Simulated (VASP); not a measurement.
# BCH₄OF: harmonic vibrations of a molecule

BCH₄OF, molecule in box, 8 atoms in the cell. PBE, harmonic vibrations; PAW potentials C, B, O, F, H (PBE set).

## Input

INCAR.step1:
```
PREC = Accurate
ENCUT = 400
EDIFF = 1E-8
ISMEAR = 0
SIGMA = 0.01
ISYM = 0
LREAL = F
LASPH = T
NELM = 100
ALGO = Normal
LWAVE = F
LCHARG = F
IBRION = 2
NSW = 60
ISIF = 2
EDIFFG = -0.002
POTIM = 0.5
```

INCAR.step2:
```
PREC = Accurate
ENCUT = 400
EDIFF = 1E-8
ISMEAR = 0
SIGMA = 0.01
ISYM = 0
LREAL = F
LASPH = T
NELM = 100
ALGO = Normal
LWAVE = F
LCHARG = F
IBRION = 5
NFREE = 2
POTIM = 0.015
NSW = 1
```

KPOINTS:
```
k-points
0
Gamma
  1 1 1
```

POSCAR.step1:
```
BH4COF
1.0
   12.0000000000      0.0000000000      0.0000000000
    0.0000000000     13.0000000000      0.0000000000
    0.0000000000      0.0000000000     12.0000000000
C B O F H
1 1 1 1 4
Direct
    0.4632458300      0.5846538500      0.4887000000
    0.5215958300      0.4797923100      0.5122000000
    0.4902958300      0.4179000000      0.5972833300
    0.6058541700      0.4484384600      0.4469000000
    0.4290208300      0.5855923100      0.4041916700
    0.3963125000      0.6009230800      0.5474666700
    0.5239375000      0.6473846200      0.4922666700
    0.5337958300      0.3558461500      0.6014750000
```

Commands (each step's output is kept before the next begins):
```
cat potpaw_PBE.64/C/POTCAR potpaw_PBE.64/B/POTCAR potpaw_PBE.64/O/POTCAR potpaw_PBE.64/F/POTCAR potpaw_PBE.64/H/POTCAR > POTCAR
cp INCAR.step1 INCAR
cp POSCAR.step1 POSCAR
mpirun -np 4 vasp_gam > vasp.out
cp CONTCAR POSCAR
cp INCAR.step2 INCAR
mpirun -np 4 vasp_gam > vasp.out
```

## Result

- Vibrations (cm⁻¹; a negative value is imaginary): 3723, 3077, 3036, 2980, 1428, 1417, 1357, 1310, 1241, 963, 887, 848, 756, 617, 444, 435, 319, 69
- Zero-point energy (eV): 1.544
- Translations and rotations, which should read zero (cm⁻¹): -25, -8, -4, 6, 10, 26
- Vibrational entropy at 298 K (meV/K): 0.362
- Displaced cells: 48
- Ionic steps, all stages: 71
- Electronic steps, all stages: 1251

VASP 6.6.1 took 2696 s on 4 cores (Intel Xeon Platinum 8259CL @ 2.50GHz (Skylake/Cascade Lake)), a shared host.
